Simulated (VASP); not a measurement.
# BH₃: convergence, anharmonic free energy of a molecule in internal coordinates

BH₃, molecule in box, 4 atoms in the cell. PBE, thermodynamic integration from a harmonic reference in internal coordinates; PAW potentials B, H (PBE set). VASP 6.6.1.

Wanted: anharmonic free energy within 3 meV a molecule.

Temperature (K): 300; Forces: trained on the fly.

POSCAR:
```
BH3
   1.00000000000000
     8.0000000000000000    0.0000000000000000    0.0000000000000000
     0.0000000000000000    8.0000000000000000    0.0000000000000000
     0.0000000000000000    0.0000000000000000    7.5000000000000000
  B               H
     1     3
Direct
     0.3088568029910908    0.5007674723499582    0.3397634820990993
     0.2957957460528162    0.6394076072285707    0.2798308475049339
     0.4174038848588194    0.4095948404333631    0.2869180441446845
     0.2133315781558097    0.4532673007249668    0.4524812127548052
```

The series start from Coupling points: 3; Time per coupling point (ps): 10. Each series keeps the choices made before it, and each single choice may use up half of a tolerance.

## Coupling points

| Coupling points | Anharmonic free energy (meV a molecule) | Time (s) |
|---|---|---|
| 1 | 2.0 | 2.9 |
| 3 | 1.6 | 8.6 |
| 5 | 1.8 | 15 |
| 8 (reference) | 1.8 | 23 |

Chosen: 1, the loosest value from which every tighter one stays within half of the tolerance.

## Time per coupling point (ps)

| Time per coupling point (ps) | Anharmonic free energy (meV a molecule) | Time (s) |
|---|---|---|
| 1 | 1.4 | 0.8 |
| 3 | 1.7 | 1.2 |
| 10 | 2.0 | 2.9 |
| 40 | 1.8 | 9.5 |
| 150 (reference) | 1.8 | 35 |

Chosen: 1.

## All choices together

| Input | Anharmonic free energy (meV a molecule) | Time (s) |
|---|---|---|
| chosen settings | 1.4 | 0.8 |
| reference settings throughout | 1.8 | 312 |

The tolerance is met.

## The input

INCAR:
```
PREC = Normal ; ENCUT = 320
ISYM = 0 ; ISMEAR = 0
SIGMA = 0.05 ; LWAVE = False
LCHARG = False ; ML_LMLFF = True
ML_MODE = run ; NWRITE = 0
IBRION = 0 ; ISIF = 2
TEBEG = 300 ; POTIM = 0.7
RANDOM_SEED = 584647 0 0 ; MDALGO = 1
ANDERSEN_PROB = 0.014 ; TILAMBDA = 0.5
NSW = 1430 ; ML_OUTBLOCK = 10
```

KPOINTS:
```
k-points
0
Gamma
  1 1 1
```

ICONST:
```
R 1 2 3
R 1 3 3
R 1 4 3
A 2 1 3 3
A 2 1 4 3
A 3 1 4 3
T 2 3 4 1 3
```

Commands:
```
cat potpaw_PBE.64/B/POTCAR potpaw_PBE.64/H/POTCAR > POTCAR
cp ../ML_FF ML_FF
cp ../HESSEMAT HESSEMAT
cp ../POSCAR.min POSCAR
mpirun -np 4 vasp_gam > vasp.out
```

Limits: ML_FF is the force field of an earlier training run on this subject; POSCAR.min is its relaxed minimum; HESSEMAT holds the Hessian at that minimum; the nuclei move classically; forces come from a force field fitted to DFT on this subject alone.

The chosen input took VASP 6.6.1 0.8 s on 4 cores (Intel Xeon 6975P-C (Granite Rapids)), a shared host.
